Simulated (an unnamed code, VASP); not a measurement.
## TeMoS: VASP beside the unnamed code

One calculation is typed for both programs; each brings its own data sets and cutoff. How far apart do they land? The structure shown is the end of the VASP relaxation below.

Program: the unnamed code. Level of theory: plane waves, with VASP 6.6.1 beside it; single point at PBE and band structure at PBE. Results are calculated unless marked as measured.

### 1. The starting structure

The cell holds 3 atoms: 1 Mo, 1 S and 1 Te. Cell: a = 3.714 Å, b = 3.714 Å, c = 12.000 Å, α = 90.0°, β = 90.0°, γ = 120.0°. Vacuum lies along c.

### 2. VASP: relaxation, PBE

This run makes the geometry at which the two programs are then compared.

Lines of VASP's logs that name or quote its potential files are left out.

INCAR

```
SYSTEM = TeMoS
PREC = Accurate
ENCUT = 400
EDIFF = 1E-06
NELM = 100
ISMEAR = 0
SIGMA = 0.05
LREAL = .FALSE.
ALGO = Normal
GGA = PE
NBANDS = 19
LASPH = .TRUE.
LWAVE = .FALSE.
LCHARG = .FALSE.
KPAR = 4
IBRION = 2
NSW = 60
ISIF = 2
EDIFFG = -0.01
```

POSCAR

```
TeMoS
1.0
    3.7144172600      0.0000000000      0.0000000000
   -1.8572086300      3.2167797074      0.0000000000
    0.0000000000      0.0000000000     12.0000000000
Mo S Te
1 1 1
Direct
    0.3333333333      0.6666666667      0.5000000000
    0.6666666667      0.3333333333      0.6511114634
    0.6666666667      0.3333333333      0.3488885366
```

KPOINTS

```
Automatic mesh
0
Gamma
6 6 1
0 0 0
```

PAW data sets: Mo_sv, S and Te (PBE family, release 64).

On the command line:

```bash
mpirun -np 8 vasp_std
```

Numbers of over 12 decimals in the logs are rounded to 6 here.

The program printed:

```text
[banner, memory and clock lines left out]
running    8 mpi-ranks, on    1 nodes
 distrk:  each k-point on    2 cores,    4 groups
 distr:  one band on    1 cores,    2 groups

 POSCAR found type information on POSCAR MoS Te
 POSCAR found :  3 types and       3 ions
|                                                                             |
|           W    W    AA    RRRRR   N    N  II  N    N   GGGG   !!!           |
|           W    W   A  A   R    R  NN   N  II  NN   N  G    G  !!!           |
|           W    W  A    A  R    R  N N  N  II  N N  N  G       !!!           |
|           W WW W  AAAAAA  RRRRR   N  N N  II  N  N N  G  GGG   !            |
|           WW  WW  A    A  R   R   N   NN  II  N   NN  G    G                |
|           W    W  A    A  R    R  N    N  II  N    N   GGGG   !!!           |
|                                                                             |
|     For optimal performance we recommend to set                             |
|       NCORE = 2 up to number-of-cores-per-socket                            |
|     NCORE specifies how many cores store one orbital (NPAR=cpu/NCORE).      |
|     This setting can greatly improve the performance of VASP for DFT.       |
|     The default, NCORE=1 might be grossly inefficient on modern             |
|     multi-core architectures or massively parallel machines. Do your        |
|     Unfortunately you need to use the default for GW and RPA                |
|     calculations (for HF NCORE is supported but not extensively tested      |
|     yet).                                                                   |
|                                                                             |

 LDA part: xc-table for (Slater+PW92), standard interpolation
|                                                                             |
|           W    W    AA    RRRRR   N    N  II  N    N   GGGG   !!!           |
|           W    W   A  A   R    R  NN   N  II  NN   N  G    G  !!!           |
|           W    W  A    A  R    R  N N  N  II  N N  N  G       !!!           |
|           W WW W  AAAAAA  RRRRR   N  N N  II  N  N N  G  GGG   !            |
|           WW  WW  A    A  R   R   N   NN  II  N   NN  G    G                |
|           W    W  A    A  R    R  N    N  II  N    N   GGGG   !!!           |
|                                                                             |
|     The number of bands has been changed from the values supplied in        |
|     The orbitals not found in the WAVECAR file will be initialized with     |
|     random numbers, which is usually adequate. For correlated               |
|     calculations, however, you should redo the groundstate calculation.     |
|     I found NBANDS = 19. Now, NBANDS = 20.                                  |
|                                                                             |

 POSCAR, INCAR and KPOINTS ok, starting setup
 FFT: planning ... GRIDC
 FFT: planning ... GRID_SOFT
 FFT: planning ... GRID
 WAVECAR not read
 entering main loop
       N       E                     dE             d eps       ncg     rms          rms(c)
DAV:   1     0.101839357012E+03    0.10184E+03   -0.12622E+04   376   0.878E+02
DAV:   2    -0.136345368673E+02   -0.11547E+03   -0.11300E+03   376   0.202E+02
DAV:   3    -0.198339444762E+02   -0.61994E+01   -0.61428E+01   340   0.401E+01
DAV:   4    -0.199617063859E+02   -0.12776E+00   -0.12770E+00   424   0.593E+00
DAV:   5    -0.199623706124E+02   -0.66423E-03   -0.66420E-03   344   0.453E-01    0.116E+01
DAV:   6    -0.199263169334E+02    0.36054E-01   -0.28323E+01   308   0.221E+01    0.108E+01
DAV:   7    -0.183163269945E+02    0.16100E+01   -0.17881E+01   312   0.160E+01    0.385E+00
DAV:   8    -0.181796080636E+02    0.13672E+00   -0.91449E-01   328   0.439E+00    0.146E+00
DAV:   9    -0.181723985076E+02    0.72096E-02   -0.11569E-01   368   0.168E+00    0.800E-01
DAV:  10    -0.181676304051E+02    0.47681E-02   -0.61313E-02   324   0.106E+00    0.399E-01
DAV:  11    -0.181656164934E+02    0.20139E-02   -0.69402E-03   332   0.377E-01    0.134E-01
DAV:  12    -0.181654315715E+02    0.18492E-03   -0.10094E-03   360   0.150E-01    0.718E-02
DAV:  13    -0.181653266295E+02    0.10494E-03   -0.27540E-04   320   0.712E-02    0.415E-02
DAV:  14    -0.181653894879E+02   -0.62858E-04   -0.26073E-05   348   0.251E-02    0.336E-02
DAV:  15    -0.181655016964E+02   -0.11221E-03   -0.40917E-05   320   0.309E-02    0.175E-02
DAV:  16    -0.181655339260E+02   -0.32230E-04   -0.13698E-05   308   0.173E-02    0.393E-03
DAV:  17    -0.181655384967E+02   -0.45707E-05   -0.10299E-06   292   0.486E-03    0.249E-03
DAV:  18    -0.181655475687E+02   -0.90720E-05   -0.21655E-06   276   0.618E-03    0.303E-03
DAV:  19    -0.181655481192E+02   -0.55051E-06   -0.18033E-07   252   0.179E-03
   1 F= -.18165548E+02 E0= -.18165548E+02  d E =-.181655E+02
[... from here on, the cycles between the ionic steps are left out ...]
   2 F= -.18847791E+02 E0= -.18847791E+02  d E =-.682243E+00
   3 F= -.18966806E+02 E0= -.18966022E+02  d E =-.801258E+00
   4 F= -.18970905E+02 E0= -.18970121E+02  d E =-.805357E+00
   5 F= -.19069235E+02 E0= -.19068035E+02  d E =-.983300E-01
   6 F= -.19072423E+02 E0= -.19071017E+02  d E =-.101517E+00
   7 F= -.19075709E+02 E0= -.19074910E+02  d E =-.328667E-02
   8 F= -.19075712E+02 E0= -.19074914E+02  d E =-.328908E-02
 curvature:  -0.60 expect dE=-0.192E-04 dE for cont linesearch -0.442E-08
 trial: gam= 0.02441 g(F)=  0.321E-04 g(S)=  0.000E+00 ort = 0.628E-05 (trialstep = 0.118E+01)
 search vector abs. value=  0.356E-04
 bond charge predicted
       N       E                     dE             d eps       ncg     rms          rms(c)
DAV:   1    -0.190757225659E+02   -0.11267E-04   -0.23378E-03   280   0.376E-01    0.271E-02
DAV:   2    -0.190757312262E+02   -0.86602E-05   -0.11001E-04   316   0.686E-02    0.106E-02
DAV:   3    -0.190757310122E+02    0.21399E-06   -0.34271E-06   308   0.113E-02
   9 F= -.19075731E+02 E0= -.19074936E+02  d E =-.193778E-04
 trial-energy change:   -0.000019  1 .order   -0.000020   -0.000038   -0.000002
 step:   1.2397(harm=  1.2397)  dis= 0.00087  next Energy=   -19.075732 (dE=-0.200E-04)
 reached required accuracy - stopping structural energy minimisation
```

OUTCAR, selected parts (step 2):

```text
ion  position               nearest neighbor table
   1  0.333  0.667  0.500-   2 2.81   3 2.81   2 2.81   3 2.81   2 2.81   3 2.81
   2  0.667  0.333  0.651-   1 2.81   1 2.81   1 2.81
   3  0.667  0.333  0.349-   1 2.81   1 2.81   1 2.81

  LATTYP: Found a hexagonal cell.
 ALAT       =     3.7144172600
 C/A-ratio  =     3.2306548134

 Subroutine GETGRP returns: Found  6 space group operations
 (whereof  6 operations were pure point group operations)

The static configuration has the point symmetry C_3v.

 Found      7 irreducible k-points:

   k-points           NKPTS =      7   k-points in BZ     NKDIM =      7   number of bands    NBANDS=     20

   dimension x,y,z NGX =    24 NGY =   24 NGZ =   80
   dimension x,y,z NGXF=    48 NGYF=   48 NGZF=  160

   ENCUT  =  400.0 eV  29.40 Ry    5.42 a.u.   6.06  6.06 19.57*2*pi/ulx,y,z

   NELECT =      26.0000    total number of electrons

 k-points in reciprocal lattice and weights: Automatic mesh
   0.00000000  0.00000000  0.00000000       0.028
   0.16666667  0.00000000  0.00000000       0.167
   0.33333333 -0.00000000  0.00000000       0.167
   0.50000000 -0.00000000  0.00000000       0.083
   0.16666667  0.16666667  0.00000000       0.167
   0.33333333  0.16666667  0.00000000       0.333
   0.33333333  0.33333333  0.00000000       0.056

 average (electrostatic) potential at core
       1 -81.4853       2 -90.8772       3 -93.8089

 E-fermi :   0.8298

 k-point     1 :       0.0000    0.0000    0.0000
  band No.  band energies     occupation
    ...
      8      -2.5864      2.00000
      9      -2.5864      2.00000
     10      -0.9124      2.00000
     11      -0.9124      2.00000
     12      -0.7371      2.00000
     13       1.1673      0.00000
     14       2.5267      0.00000
     15       2.5267      0.00000
     16       3.1174      0.00000
     17       3.1174      0.00000
    ...

 k-point     2 :       0.1667    0.0000    0.0000
  band No.  band energies     occupation
    ...
      9      -2.4551      2.00000
     10      -1.6176      2.00000
     11      -1.1460      2.00000
     12      -0.4872      2.00000
     13       0.7144      1.99890
     14       2.1106      0.00000
     15       2.5053      0.00000
     16       2.5777      0.00000
     17       3.0421      0.00000
     18       5.2515      0.00000
    ...

 k-point     3 :       0.3333   -0.0000    0.0000
  band No.  band energies     occupation
    ...
      9      -2.7434      2.00000
     10      -2.4179      2.00000
     11      -1.1539      2.00000
     12      -0.6781      2.00000
     13       0.0397      2.00000
     14       1.7668      0.00000
     15       1.8490      0.00000
     16       2.8445      0.00000
     17       3.5487      0.00000
     18       5.9347      0.00000
    ...

  Total       -6.4865608     -6.4865608     -0.1141788     -0.0000000      0.0000000     -0.0000000
  in kB      -72.4822758    -72.4822758     -1.2758589     -0.0000000      0.0000000     -0.0000000
  external PRESSURE =     -48.7468035 kB  Pullay stress =       0.0000000 kB

  energy-cutoff  :      400.00
  volume of cell :      143.38
      direct lattice vectors                 reciprocal lattice vectors
     3.714417260  0.000000000  0.000000000     0.269221234  0.155434952  0.000000000
    -1.857208630  3.216779707  0.000000000     0.000000000  0.310869904  0.000000000
     0.000000000  0.000000000 12.000000000     0.000000000  0.000000000  0.083333333

 POSITION                                       TOTAL-FORCE (eV/Angst)
 -----------------------------------------------------------------------------------
     -0.00000      2.14452      6.14539        -0.000000      0.000000      0.001716
      1.85721      1.07226      7.49769         0.000000     -0.000000     -0.000435
      1.85721      1.07226      4.35692        -0.000000      0.000000     -0.001281
 -----------------------------------------------------------------------------------
    total drift:                                0.000000     -0.000001     -0.001613

  FREE ENERGIE OF THE ION-ELECTRON SYSTEM (eV)
  ---------------------------------------------------
  free  energy   TOTEN  =       -19.0757310122 eV

  energy  without entropy=      -19.0741409098  energy(sigma->0) =      -19.07493596

 reached required accuracy - stopping structural energy minimisation

[... 3 further parts left out ...]
```

This run has no spin polarisation, although Mo can carry a moment. The run keeps the 6 symmetry operations of its start, so it cannot find a distortion of lower symmetry.

### 3. The unnamed code: single point, PBE

The unnamed code runs on its default PAW (the set named soft_2) files.

The same cell, functional, mesh and smearing now go to the unnamed code, which takes its cutoff from its data sets.

input.yaml

```yaml
crystal:
  lattice:
    - [3.71441726, 0.0, 0.0]
    - [-1.85720863, 3.21677971, 0.0]
    - [0.0, 0.0, 12.0]
  atoms:
    - { symbol: Mo, position: [0.33333333, 0.66666667, 0.51211557] }
    - { symbol: S, position: [0.66666667, 0.33333333, 0.62480752] }
    - { symbol: Te, position: [0.66666667, 0.33333333, 0.36307691] }
hamiltonian:
  xc: pbe
  pseudopotentials: { kind: paw }
kpoints:
  mp_grid: { grid: [6, 6, 1] }
scf:
  occupations: { method: gaussian, width: 0.05 }
  n_extra_bands: 4
output:
  forces: true
  eigenvalues: true
```

On the command line:

```bash
dft run input.yaml --threads 2 --pin off --max-ram 4608MiB --backend cpu --events-out ev --progress --plain --runs-dir out
```

The program printed:

```text
scf.n_extra_bands = 4 over 18 filled bands (N_el = 36.0): the run solves 22 bands
Engine: dft, aarch64-unknown-linux-gnu
Pseudopotentials: kind: paw
Pseudopotential: Mo, paw, valence charge 14, recommended cutoff 420 eV (normal), Mo.paw
Pseudopotential: S, paw, valence charge 6, recommended cutoff 420 eV (normal), S.paw
Pseudopotential: Te, paw, valence charge 16, recommended cutoff 420 eV (normal), Te.paw
Functional definition: PBE
  parameter kappa = 0.804
  parameter beta = 0.066725
  exchange = pbe_x(kappa = kappa, mu = beta*pi^2/3)
  correlation = pbe_c(beta = beta)
Crystal: 3 atoms, lattice volume = 143.382 Å³
Basis set: ecut = 420 eV, 2801 PW (Γ), exchange–correlation on 50×50×162 points (8 copies of the dense FFT grid, shifted against one another)
Bands: 22, of which v1, the nominal top of the filled ones, is band 18 counted from 1 (17 counted from 0)
Symmetry: 6 space group operations
Space group: P3m1 (ITA 156), of the structure as read, at distance tolerance 5.2e-5 Å
k-points: 7 of 36 (time reversal used)
Non-local potential: Mo, projectors of the file, l = 0: 3, l = 1: 2, l = 2: 2, l = 3: 1
Non-local potential: S, projectors of the file, l = 0: 2, l = 1: 2, l = 2: 2
Non-local potential: Te, projectors of the file, l = 0: 2, l = 1: 2, l = 2: 2, l = 3: 2
PAW form: soft (Blöchl's): semilocal exchange-correlation on the pseudo side does not see the compensation charge
PAW one-centre angular grid: Mo, 590 points (default); XC on 64 Gauss nodes
PAW one-centre angular grid: S, 110 points (default); XC on 64 Gauss nodes
PAW one-centre angular grid: Te, 590 points (default); XC on 64 Gauss nodes
Initial density: superposition of atomic densities (neutral atoms: chi_scale 0, normalization atom), corrected by the library's trained network
Initial wavefunctions: pseudopotential atomic-orbital guess
Functional: x = pbe(κ = 0.804, μ = 0.219515), c = pbe(β = 0.066725)
SCF iter   1: F=—  HF=-12838.919102 eV  |F-HF|=—  |Δ(HF+E_count)|=         —  Δρ=4.39e-3  dr2=9.87e-2  ethr=1.77e-3  ⟨swp⟩=7.6  Hψ=808  notcnv=0
preconditioner: auto → LDOS  [insulator: Δε(μ)=0.278 eV  Ē_g=6.520 eV  σ=0.050 eV  W_gap=0.50  n_scr=26 (ndim 8)  ℏωp=13.2 eV  f_vac=0.469  D(μ)=1.25/eV (n_scr^D=4)  ε∞_Penn≈5.1  β→1.0]
SCF iter   2: F=—  HF=-12838.979791 eV  |F-HF|=—  |Δ(HF+E_count)|=   6.07e-2  Δρ=7.63e-3  dr2=5.24e-1  ethr=2.74e-4  ⟨swp⟩=3.6  Hψ=331  notcnv=0  defer=1  recentre
SCF iter   3: F=—  HF=-12838.913479 eV  |F-HF|=—  |Δ(HF+E_count)|=   6.63e-2  Δρ=2.02e-3  dr2=2.06e-2  ethr=2.74e-4  ⟨swp⟩=3.1  Hψ=302  notcnv=0  defer=1
SCF iter   4: F=—  HF=-12838.912214 eV  |F-HF|=—  |Δ(HF+E_count)|=   1.27e-3  Δρ=5.48e-4  dr2=4.57e-4  ethr=5.72e-5  ⟨swp⟩=1.6  Hψ=210  notcnv=0  defer=1
SCF iter   5: F=—  HF=-12838.912332 eV  |F-HF|=—  |Δ(HF+E_count)|=   1.18e-4  Δρ=1.12e-4  dr2=1.09e-5  ethr=1.27e-6  ⟨swp⟩=2.1  Hψ=211  notcnv=0  defer=1
SCF iter   6: F=—  HF=-12838.912320 eV  |F-HF|=—  |Δ(HF+E_count)|=   1.21e-5  Δρ=4.19e-5  dr2=1.38e-6  ethr=3.03e-8  ⟨swp⟩=2.4  Hψ=253  notcnv=0  defer=1
SCF iter   7: F=—  HF=-12838.912321 eV  |F-HF|=—  |Δ(HF+E_count)|=   1.03e-6  Δρ=1.43e-5  dr2=1.80e-7  ethr=3.84e-9  ⟨swp⟩=2.3  Hψ=264  notcnv=0  defer=1
SCF iter   8: F=-12838.912321 eV  HF=-12838.912321 eV  |F-HF|=1.85e-9  |Δ(HF+E_count)|=   1.23e-7  Δρ=4.03e-6  dr2=2.86e-8  ethr=2.78e-10  ⟨swp⟩=7.1  Hψ=684  notcnv=0
SCF 1 converged in 8 iterations: F = -12838.912321 eV  dr2 = 2.86e-8
  greatest PAW one-centre occupation: 0.998 electrons in one spin orbital (limit 2), on the Mo atom at site 0 (counted from 0), in its partial waves of l = 0
SCF converged after 8 iterations
Free energy (F): -12838.912321 eV
Harris-Foulkes:  -12838.912321 eV  (|F-HF|=1.85e-9)
Internal energy: -12838.910715 eV  (E = F + TS)
E sigma→0 (E₀):  -12838.911518 eV
Entropy (-TS):   -0.001606 eV (-0.535 meV/atom)
Fermi energy:    2.595858 eV
--- Per-component energies (eV) ---
  E_band       = -700.027812
  E_kinetic    = 721.258663
  E_local      = -10111.117878  (includes V_loc(G=0)·N_el)
  E_nonlocal   = -138.667885
  E_hartree    = 4886.673232
  E_xc         = -401.495341
  E_vxc        = -415.997277  (∫ρ·V_xc dr)
  E_paw        = -8463.889598  (= ΣΔE_a)
  E_vpaw       = -528.857454  (= ΣTr[D̂ρ^β])
  E_aug_tail   = -0.000139  (compensation charges beyond the density's cutoff)
  E_ewald      = 668.328231
  E_smearing   = -0.001606  (= −TS)
  E_closure    = 0.000000  (closes the sum)
  Σ components = -12838.912321   (vs F -12838.912321, Δ=0.00e0)
--- Forces (eV/Å), atoms counted from 1 ---
  atom   1  Mo    -0.00000000     0.00000000    -0.00843497
  atom   2  S      0.00000000     0.00000000    -0.00054535
  atom   3  Te    -0.00000000     0.00000000     0.00896173
  max |Σ_I F_I| component: 1.86e-5 eV/Å
--- Band table (eV; the first three rows and the last of 7) ---
  k-point 0: bands = [... 14 lower, 0.8556, 0.8556, 1.0230, 2.9376, 4.2947, 4.2947, 4.8750, 4.8750]
  k-point 1: bands = [... 14 lower, 0.1522, 0.6224, 1.2710, 2.4864, 3.8726, 4.2706, 4.3418, 4.8025]
  k-point 2: bands = [... 14 lower, -0.6515, 0.6137, 1.0822, 1.8113, 3.5313, 3.6120, 4.6078, 5.3096]
  k-point 6: bands = [... 14 lower, -1.0769, -0.2959, 0.9360, 1.8010, 2.5956, 4.2619, 4.6019, 5.3410]
```

It took 1.4 s on 2 threads of Arm Neoverse V1, shared host; peak memory 0.35 GiB; 2.6 s of CPU time.

### 4. Comparison

Known differences besides the PAW data sets themselves: the data sets hold 36 valence electrons in the unnamed code (default PAW (the set named soft_2) files) and 26 in VASP; the cutoff is 420 eV in the unnamed code and 400 eV in VASP. Total energies have different zeros and are not compared.

At this near-relaxed geometry the largest component of a force difference is 10 meV/Å.

[end of part 1 of 2]

[Lines on the potential files, build, host, timing and source positions are cut from VASP's logs without a mark.]

[Logs are printed without paths, hosts, clocks, repeated set-up lines and the standing remarks that a program may print on its own settings, such as how far it seeks lower states.]

[Hosts, paths, dates, database ids (printed as entryN), source tags and the programs' standing remarks are cut or masked in the printed files.]
